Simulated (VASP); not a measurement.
# B9HN9Cl in VASP: a series of runs

The runs below take B9HN9Cl through single point, with PBE.

All numbers are computed with VASP 6.6.1; they aren't measurements. Logs are shortened: lines on timing, memory, paths and dates and some standing lists are left out, and cuts for length are marked.

### Step 1. The slab as given

The cell holds a slab with vacuum, 20 atoms: a = 7.530 Å, b = 7.530 Å, c = 13.000 Å, α = 90.00°, β = 90.00°, γ = 120.00°.

The cell was built by a generator and needn't be a form met in nature.

### Step 2. Single point, PBE

The input, INCAR:

```
SYSTEM = B9HN9Cl
ALGO     = Fast           ! electronic algorithm
EDIFF    = 1E-7           ! SCF threshold, eV
ENCUT    = 520            ! plane-wave cutoff, eV
GGA      = PE             ! functional
ISIF     = 2              ! what is computed and relaxed
ISMEAR   = 0              ! smearing method
LASPH    = .True.         ! aspherical terms in the spheres
LCHARG   = .False.        ! write CHGCAR
LREAL    = Auto         
LWAVE    = .False.        ! write WAVECAR
NBANDS   = 56             ! bands
NELM     = 100            ! most SCF steps
PREC     = Accurate       ! precision mode
SIGMA    = 0.02           ! smearing width, eV
```

The input, KPOINTS:

```
k-points
0
Gamma
  2 2 1
  0 0 0
```

The input, POSCAR:

```
B9HN9Cl
1.0
    7.5300000000      0.0000000000      0.0000000000
   -3.7650000000      6.5211710000      0.0000000000
    0.0000000000      0.0000000000     13.0000000000
B N Cl H
9 9 1 1
Direct
   -0.0038489830     -0.0027750009      0.0720342340
   -0.0036127305      0.3307093097      0.0718711089
   -0.0036428693      0.6638283060      0.0718789877
    0.3298860844     -0.0028105313      0.0721509770
    0.3298414332      0.3308583059      0.0725075641
    0.3297661931      0.6639528549      0.0719793629
    0.6630051334     -0.0027602436      0.0718191788
    0.6631210951      0.3306789453      0.0719061253
    0.6629719747      0.6639319266      0.0720163049
    0.2185623576      0.1083249136      0.0733937613
    0.2186168449      0.4417319930      0.0720966463
    0.2186120039      0.7750757575      0.0718860323
    0.5519607833      0.1084136064      0.0718832808
    0.5519358672      0.4417329128      0.0721150494
    0.5519465371      0.7750702319      0.0718883226
    0.8852658495      0.1084187006      0.0718748006
    0.8852747146      0.4417315055      0.0716064400
    0.8852967284      0.7750871635      0.0720038564
    0.0601659572      0.8108769190      0.3748771251
    0.1130048253      0.9428157236      0.3012882417
```

Potentials or basis: VASP PAW PBE potentials, release 64 (B, N, Cl, H).

Launch:

```bash
> cat potpaw_PBE.64/B/POTCAR potpaw_PBE.64/N/POTCAR potpaw_PBE.64/Cl/POTCAR potpaw_PBE.64/H/POTCAR > POTCAR
> mpirun -np 1 vasp_std > vasp.out
```

OUTCAR:

```text
SYSTEM = B9HN9Cl
   EDIFF = 1E-7
   ENCUT = 520
   GGA = PE
   ISIF = 2
   ISMEAR = 0
   LASPH = .True.
   LREAL = Auto
   NELM = 100
   PREC = Accurate

 ion  position               nearest neighbor table
   1  0.996  0.997  0.072-  16 1.45  18 1.45  10 1.45
   2  0.996  0.331  0.072-  17 1.45  11 1.45  16 1.45
   3  0.996  0.664  0.072-  17 1.45  12 1.45  18 1.45
   4  0.330  0.997  0.072-  13 1.45  12 1.45  10 1.45
   5  0.330  0.331  0.073-  14 1.45  11 1.45  10 1.45
   6  0.330  0.664  0.072-  15 1.45  11 1.45  12 1.45
[... 10 lines left out ...]
  17  0.885  0.442  0.072-   3 1.45   2 1.45   8 1.45
  18  0.885  0.775  0.072-   1 1.45   3 1.45   9 1.45
  19  0.060  0.811  0.375-  20 1.29
  20  0.113  0.943  0.301-  19 1.29

  LATTYP: Found a hexagonal cell.
 ALAT       =     7.5300000000
 C/A-ratio  =     1.7264276228

  Lattice vectors:

 A1 = (   7.5300000000,   0.0000000000,   0.0000000000)
 A2 = (  -3.7650000000,   6.5211710000,   0.0000000000)
 A3 = (   0.0000000000,   0.0000000000,  13.0000000000)

Analysis of symmetry for initial positions (statically):
=====================================================================
 Subroutine PRICEL returns:
 Original cell was already a primitive cell.

 Routine SETGRP: Setting up the symmetry group for a
 hexagonal supercell.

 Subroutine GETGRP returns: Found  1 space group operations
 (whereof  1 operations were pure point group operations)
 out of a pool of 24 trial point group operations.

The static configuration has the point symmetry C_1 .

Analysis of symmetry for dynamics (positions and initial velocities):
=====================================================================
 Subroutine PRICEL returns:
 Original cell was already a primitive cell.

 Routine SETGRP: Setting up the symmetry group for a
 hexagonal supercell.

 Subroutine GETGRP returns: Found  1 space group operations
 (whereof  1 operations were pure point group operations)
 out of a pool of 24 trial point group operations.

The dynamic configuration has the point symmetry C_1 .

 Subroutine INISYM returns: Found  1 space group operations
 (whereof  1 operations are pure point group operations),
 and found     1 'primitive' translations

----------------------------------------------------------------------------------------

                                     Primitive cell

  volume of cell :     638.3574

  direct lattice vectors                    reciprocal lattice vectors
     7.530000000  0.000000000  0.000000000     0.132802125  0.076673346  0.000000000
    -3.765000000  6.521171000  0.000000000     0.000000000  0.153346692  0.000000000
     0.000000000  0.000000000 13.000000000     0.000000000  0.000000000  0.076923077

  length of vectors
     7.530000000  7.529999748 13.000000000     0.153346687  0.153346692  0.076923077

  position of ions in fractional coordinates (direct lattice)
     0.996151017  0.997224999  0.072034234
     0.996387269  0.330709310  0.071871109
     0.996357131  0.663828306  0.071878988
     0.329886084  0.997189469  0.072150977
     0.329841433  0.330858306  0.072507564
     0.329766193  0.663952855  0.071979363
[... 12 lines left out ...]
     0.060165957  0.810876919  0.374877125
     0.113004825  0.942815724  0.301288242

  ion indices of the primitive-cell ions
   primitive index   ion index
                 1           1
                 2           2
                 3           3
                 4           4
                 5           5
                 6           6
[... 12 lines left out ...]
                19          19
                20          20

----------------------------------------------------------------------------------------

 KPOINTS: k-points

Automatic generation of k-mesh.
 Grid dimensions read from file:
 generate k-points for:    2    2    1

 Generating k-lattice:

  Cartesian coordinates                     Fractional coordinates (reciprocal lattice)
     0.066401062  0.038336673  0.000000000     0.500000000  0.000000000  0.000000000
     0.000000000  0.076673346  0.000000000     0.000000000  0.500000000  0.000000000
     0.000000000  0.000000000  0.076923077     0.000000000  0.000000000  1.000000000

  Length of vectors
     0.076673343  0.076673346  0.076923077

  Shift w.r.t. Gamma in fractional coordinates (k-lattice)
     0.000000000  0.000000000  0.000000000

 Subroutine IBZKPT returns following result:
 ===========================================

 Found      4 irreducible k-points:

 Following reciprocal coordinates:
            Coordinates               Weight
  0.000000  0.000000  0.000000      1.000000
  0.500000  0.000000  0.000000      1.000000
  0.000000  0.500000  0.000000      1.000000
  0.500000  0.500000  0.000000      1.000000
   k-points           NKPTS =      4   k-points in BZ     NKDIM =      4   number of bands    NBANDS=     56
   number of dos      NEDOS =    301   number of ions     NIONS =     20
   total plane-waves  NPLWV = 307328
   dimension x,y,z NGX =    56 NGY =   56 NGZ =   98
   dimension x,y,z NGXF=   112 NGYF=  112 NGZF=  196
   ions per type =               9   9   1   1
   NGX,Y,Z   is equivalent  to a cutoff of  12.36, 12.36, 12.53 a.u.
   NGXF,Y,Z  is equivalent  to a cutoff of  24.73, 24.73, 25.06 a.u.
 SYSTEM =  B9HN9Cl
   PREC   = accura    normal or accurate (medium, high low for compatibility)
   ISTART =      0    job   : 0-new  1-cont  2-samecut
   ICHARG =      2    charge: 1-file 2-atom 10-const
   ISPIN  =      1    spin polarized calculation?
   LNONCOLLINEAR =      F non collinear calculations
   LSORBIT =      F    spin-orbit coupling
   LASPH  =      T    aspherical Exc in radial PAW
   ENCUT  =  520.0 eV  38.22 Ry    6.18 a.u.  14.00 14.00 24.17*2*pi/ulx,y,z
   NELM   =    100;   NELMIN=  2; NELMDL= -5     # of ELM steps
   EDIFF  = 0.1E-06   stopping-criterion for ELM
   LREAL  =      T    real-space projection
   EDIFFG = 0.1E-05   stopping-criterion for IOM
   NSW    =      0    number of steps for IOM
   IBRION =     -1    ionic relax: 0-MD 1-quasi-New 2-CG
   NFREE  =      0    steps in history (QN), initial steepest desc. (CG)
   ISIF   =      2    stress and relaxation
   ISYM   =      2    0-nonsym 1-usesym 2-fastsym
   POTIM  = 0.5000    time-step for ionic-motion
   TEBEG  =    0.0;   TEEND  =   0.0 temperature during run
   PSTRESS=    0.0 pullay stress
   NELECT =      80.0000    total number of electrons
   NUPDOWN=      -1.0000    fix difference up-down
   EMIN   =  10.00;   EMAX   =-10.00  energy-range for DOS
   EFERMI =   0.00;   METHOD = LEGACY
   ISMEAR =     0;   SIGMA  =   0.02  broadening in eV -4-tet -1-fermi 0-gaus
   EFERMI_NEDOS =   21; number of points for ismear=-14 and -15
   IALGO  =     68    algorithm
   IMIX   =      4    mixing-type and parameters
     AMIX     =   0.40;   BMIX     =  1.00
     AMIX_MAG =   1.60;   BMIX_MAG =  1.00
  volume/ion in A,a.u.               =      31.92       215.39
  Fermi-wavevector in a.u.,A,eV,Ry     =   0.819251  1.548159  9.131847  0.671172
  Thomas-Fermi vector in A             =   1.930022
   LORBIT       =      0    0 simple, 1 ext, 2 COOP (PROOUT), +10 PAW based schemes
   GGA     = PE    functional components
   LHFCALC =     F    Hartree Fock is set to
   AEXX    =    0.0000 exact exchange contribution
   IVDW    =     0    specifies the selected vdW correction
   LEPSILON=     F    determine dielectric tensor
   LRPA    =     F    only Hartree local field effects (RPA)
 non-spin polarized calculation
 RMM-DIIS sequential band-by-band and
 Gauss-broadening in eV      SIGMA  =   0.02
  energy-cutoff  :      520.00
  volume of cell :      638.36
 maximum number of plane-waves:     17178
   NGX = 29   NGY = 29   NGZ = 49

 number of electron      79.9999994 magnetization

 Free energy of the ion-electron system (eV)
  ---------------------------------------------------
  ext. energy  EPLUGINS =         0.00000000
  ---------------------------------------------------
  free energy    TOTEN  =      -164.53717531 eV

  energy without entropy =     -164.53717531  energy(sigma->0) =     -164.53717531

 E-fermi :  -3.4434     XC(G=0):  -3.8878

 val. band max:       -3.5924265507   @ k =   0.0000   0.0000   0.0000
 cond. band min:       0.7600222122   @ k =   0.0000   0.0000   0.0000
 fundamental gap:      4.3524487629
 Fermi energy:        -3.4434225652

 k-point     1 :       0.0000    0.0000    0.0000
  band No.  band energies     occupation
      1     -21.2254      2.00000
      2     -19.3130      2.00000
      3     -19.2961      2.00000
      4     -19.2945      2.00000
      5     -19.2904      2.00000
      6     -19.2876      2.00000
[... 44 lines left out ...]
     51       3.4510      0.00000
     52       3.5240      0.00000

 k-point     2 :       0.5000    0.0000    0.0000
  band No.  band energies     occupation
      1     -20.7072      2.00000
      2     -20.6950      2.00000
      3     -19.7233      2.00000
      4     -19.7201      2.00000
      5     -18.7278      2.00000
      6     -18.2623      2.00000
[... 44 lines left out ...]
     51       3.4787      0.00000
     52       3.5664      0.00000

 k-point     3 :       0.0000    0.5000    0.0000
  band No.  band energies     occupation
      1     -20.7090      2.00000
      2     -20.6931      2.00000
      3     -19.7237      2.00000
      4     -19.7198      2.00000
      5     -18.7278      2.00000
      6     -18.2627      2.00000
[... 44 lines left out ...]
     51       3.4729      0.00000
     52       3.5792      0.00000

 k-point     4 :       0.5000    0.5000    0.0000
  band No.  band energies     occupation
      1     -20.7078      2.00000
      2     -20.6944      2.00000
      3     -19.7231      2.00000
      4     -19.7203      2.00000
      5     -18.7278      2.00000
      6     -18.2624      2.00000
[... 44 lines left out ...]
     51       3.4834      0.00000
     52       3.5407      0.00000
 [bands above 52 left out]

------------------------ aborting loop because EDIFF is reached ----------------------------------------

  FORCE on cell =-STRESS in cart. coord.  units (eV):
  Direction    XX          YY          ZZ          XY          YZ          ZX
  --------------------------------------------------------------------------------------
  -------------------------------------------------------------------------------------
  Total        1.0158936      0.9112777     -0.3135421      0.0072185      0.1087203     -0.0014404
  in kB        2.5497341      2.2871645     -0.7869416      0.0181173      0.2728708     -0.0036153
  external PRESSURE =       1.3499856 kB  Pullay stress =       0.0000000 kB

 VOLUME and BASIS-vectors are now :
 -----------------------------------------------------------------------------
  energy-cutoff  :      520.00
  volume of cell :      638.36
      direct lattice vectors                 reciprocal lattice vectors
     7.530000000  0.000000000  0.000000000     0.132802125  0.076673346  0.000000000
    -3.765000000  6.521171000  0.000000000     0.000000000  0.153346692  0.000000000
     0.000000000  0.000000000 13.000000000     0.000000000  0.000000000  0.076923077

 POSITION                                       TOTAL-FORCE (eV/Angst)
 -----------------------------------------------------------------------------------
      3.74647      6.50307      0.93645        -0.001944     -0.009736      0.000899
      6.25768      2.15661      0.93432        -0.001597      0.001385      0.000044
      5.00326      4.32894      0.93443        -0.000469      0.005103      0.001052
     -1.27038      6.50284      0.93796         0.002097     -0.006292     -0.000606
      1.23802      2.15758      0.94260         0.000750      0.001206     -0.000967
     -0.01664      4.32975      0.93573        -0.005299      0.003540     -0.000063
[... 12 lines left out ...]
     -2.59990      5.28787      4.87340        -0.009748      0.092220     -0.095682
     -2.69877      6.14826      3.91675         0.013113     -0.084747      0.090736
 -----------------------------------------------------------------------------------
    total drift:                               -0.000713      0.002116      0.000504

  FREE ENERGIE OF THE ION-ELECTRON SYSTEM (eV)
  ---------------------------------------------------
  free  energy   TOTEN  =      -164.5371753091 eV

  energy  without entropy=     -164.5371753091  energy(sigma->0) =     -164.53717531
```

Wall time 3.3 min (1 thread of Intel Xeon Platinum 8488C (Sapphire Rapids), shared host); peak memory 0.69 GiB.

What came out:

```
Free energy            : -164.5372 eV
Largest force          : 0.133 eV/Å
Band gap on the k mesh : 4.35 eV, direct
```

Forces in eV/Å, atoms in the order of the input:
```
B   -0.002 -0.010  0.001
B   -0.002  0.001  0.000
B    0.000  0.005  0.001
B    0.002 -0.006 -0.001
B    0.001  0.001 -0.001
B   -0.005  0.004  0.000
B   -0.002 -0.001  0.002
B    0.000  0.000  0.000
B    0.006  0.004  0.000
N    0.000  0.003  0.005
N    0.001 -0.002  0.001
N    0.004  0.000 -0.003
N    0.000  0.001  0.001
N   -0.002 -0.002  0.001
N    0.000  0.000  0.001
N    0.000  0.001  0.000
N    0.000 -0.004  0.001
N   -0.004  0.000 -0.006
Cl  -0.010  0.092 -0.096
H    0.013 -0.085  0.091
```

Levels at points of the mesh, in eV from the valence-band top:
```tsv
k point	band 36	band 37	band 38	band 39	band 40	band 41	band 42	band 43	band 44	band 45
(0.00, 0.00, 0.00)	-1.97	-1.35	-1.35	-0.01	0.00	4.35	4.66	4.67	5.44	6.06
(0.50, 0.00, 0.00)	-1.09	-1.07	-1.06	-1.05	-0.90	4.72	4.85	5.44	5.45	5.47
(0.00, 0.50, 0.00)	-1.09	-1.06	-1.06	-1.05	-0.90	4.71	4.92	5.43	5.46	5.46
(0.50, 0.50, 0.00)	-1.09	-1.06	-1.06	-1.05	-0.90	4.77	4.81	5.44	5.45	5.46
```

Caveat: the k mesh is coarse (spacing up to 0.48 Å⁻¹), so the values aren't converged.

### Step 3. Single point, PBE

The input, INCAR:

```
SYSTEM = B9HN9Cl
PREC = Accurate
ENCUT = 520
EDIFF = 1E-7
ISMEAR = 0
SIGMA = 0.02
LREAL = Auto
LASPH = .True.
NELM = 100
ALGO = Fast
ISIF = 2
LWAVE = .False.
LCHARG = .False.
GGA = PE
NBANDS = 56
```

The input, KPOINTS:

```
regular mesh
0
Gamma
  2 2 1
  0 0 0
```

The input, POSCAR:

```
B9HN9Cl
1.0
    7.5300000000      0.0000000000      0.0000000000
   -3.7650000000      6.5211710000      0.0000000000
    0.0000000000      0.0000000000     13.0000000000
B N Cl H
9 9 1 1
Direct
   -0.0038489683     -0.0027749617      0.0720342308
   -0.0036126727      0.3307093159      0.0718710769
   -0.0036428113      0.6638283216      0.0718790000
    0.3298860988     -0.0028105382      0.0721510000
    0.3298414022      0.3308583688      0.0725075385
    0.3297661938      0.6639528391      0.0719793846
    0.6630051387     -0.0027602405      0.0718191538
    0.6631211499      0.3306789532      0.0719061538
    0.6629719681      0.6639319840      0.0720163077
    0.2185623021      0.1083248699      0.0733937692
    0.2186168703      0.4417320141      0.0720966154
    0.2186120166      0.7750758261      0.0718860000
    0.5519607465      0.1084136576      0.0718833077
    0.5519359226      0.4417329342      0.0721150769
    0.5519465738      0.7750703056      0.0718883077
    0.8852657999      0.1084187180      0.0718747692
    0.8852746748      0.4417315540      0.0716064615
    0.8852967077      0.7750871738      0.0720038462
    0.0601659458      0.8108769115      0.3748771538
    0.1130048415      0.9428157918      0.3012882308
```

Potentials or basis: VASP PAW PBE potentials, release 64 (B, N, Cl, H).

Launch:

```bash
> cat potpaw_PBE.64/B/POTCAR potpaw_PBE.64/N/POTCAR potpaw_PBE.64/Cl/POTCAR potpaw_PBE.64/H/POTCAR > POTCAR
> mpirun -np 1 vasp_std > vasp.out
```

Wall time 3.3 min (1 thread of Intel Xeon Platinum 8488C (Sapphire Rapids), shared host); peak memory 0.69 GiB.

Results (log left out):

```
Free energy            : -164.5372 eV
Largest force          : 0.133 eV/Å
Band gap on the k mesh : 4.35 eV, direct
```

Forces on the atoms (eV/Å):
```
B   -0.002 -0.010  0.001
B   -0.002  0.001  0.000
B    0.000  0.005  0.001
B    0.002 -0.006 -0.001
B    0.001  0.001 -0.001
B   -0.005  0.004  0.000
B   -0.002 -0.001  0.002
B    0.000  0.000  0.000
B    0.006  0.004  0.000
N    0.000  0.003  0.005
N    0.001 -0.002  0.001
N    0.004  0.000 -0.003
N    0.001  0.001  0.001
N   -0.002 -0.002  0.001
N    0.000  0.000  0.001
N    0.000  0.001  0.000
N    0.000 -0.004  0.001
N   -0.004  0.000 -0.006
Cl  -0.010  0.092 -0.096
H    0.013 -0.085  0.091
```

Levels at points of the mesh, in eV from the valence-band top:
| k point | band 37 | band 38 | band 39 | band 40 | band 41 | band 42 | band 43 | band 44 |
| --- | --- | --- | --- | --- | --- | --- | --- | --- |
| (0.00, 0.00, 0.00) | -1.35 | -1.35 | -0.01 | 0.00 | 4.35 | 4.66 | 4.67 | 5.44 |
| (0.50, 0.00, 0.00) | -1.07 | -1.06 | -1.05 | -0.90 | 4.72 | 4.85 | 5.44 | 5.45 |
| (0.00, 0.50, 0.00) | -1.06 | -1.06 | -1.05 | -0.90 | 4.71 | 4.92 | 5.43 | 5.46 |
| (0.50, 0.50, 0.00) | -1.06 | -1.06 | -1.05 | -0.90 | 4.77 | 4.81 | 5.44 | 5.45 |

Caveat: the k mesh is coarse (spacing up to 0.48 Å⁻¹), so the values aren't converged.
